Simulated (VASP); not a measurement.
The input files of a VASP run:

POSCAR:
```
CdI2
1
    2.1200000000     3.6719480000     0.0000000000
    2.1200000000    -3.6719480000     0.0000000000
    0.0000000000     0.0000000000     6.8600000000
Cd I
1 2
Direct
  0.0000000000   0.0000000000   0.0000000000
  0.6666670000   0.3333330000   0.2490000000
  0.3333330000   0.6666670000   0.7510000000
```

INCAR:
```
SYSTEM = CdI2
PREC = Accurate
ENCUT = 400
EDIFF = 1E-6
NELM = 100
ALGO = Normal
LREAL = .FALSE.
LASPH = .TRUE.
ISMEAR = 0
SIGMA = 0.05
GGA = PE
LMAXMIX = 4
LWAVE = .FALSE.
LCHARG = .FALSE.
ISIF = 2
```

**KPOINTS**
```
Automatic mesh
0
Gamma
5 5 3
0 0 0
```

POTCAR, in this order: Cd I (PBE.64 set). Program: vasp_std.

Task: Does this input run properly? What does VASP do?

Result: There is a fault: the lattice vectors form a left-handed set. VASP stops with an error: ERROR: the triple product of the basis vectors is negative exchange two basis vectors ----> I REFUSE TO CONTINUE WITH THIS SICK JOB ... BYE!!! <----

File standard output:
```
 -----------------------------------------------------------------------------
|                                                                             |
|     EEEEEEE  RRRRRR   RRRRRR   OOOOOOO  RRRRRR      ###     ###     ###     |
|     E        R     R  R     R  O     O  R     R     ###     ###     ###     |
|     E        R     R  R     R  O     O  R     R     ###     ###     ###     |
|     EEEEE    RRRRRR   RRRRRR   O     O  RRRRRR       #       #       #      |
|     E        R   R    R   R    O     O  R   R                               |
|     E        R    R   R    R   O     O  R    R      ###     ###     ###     |
|     EEEEEEE  R     R  R     R  OOOOOOO  R     R     ###     ###     ###     |
|                                                                             |
|     ERROR: the triple product of the basis vectors is negative exchange     |
|     two basis vectors                                                       |
|                                                                             |
|       ---->  I REFUSE TO CONTINUE WITH THIS SICK JOB ... BYE!!! <----       |
|                                                                             |
 -----------------------------------------------------------------------------
```

To mend it, correct POSCAR.
File POSCAR:
```
CdI2
1
    2.1200000000    -3.6719480000     0.0000000000
    2.1200000000     3.6719480000     0.0000000000
    0.0000000000     0.0000000000     6.8600000000
Cd I
1 2
Direct
  0.0000000000   0.0000000000   0.0000000000
  0.3333330000   0.6666670000   0.2490000000
  0.6666670000   0.3333330000   0.7510000000
```
The mended run (PBE GGA, plane waves, VASP's PBE PAW potentials (set 64)) converges, and its OSZICAR ends with
```
   1 F= -.54743705E+01 E0= -.54743705E+01  d E =-.129594E-14
```

The compound is CdI2 in the 1T layered structure. The cell was not relaxed at this level.
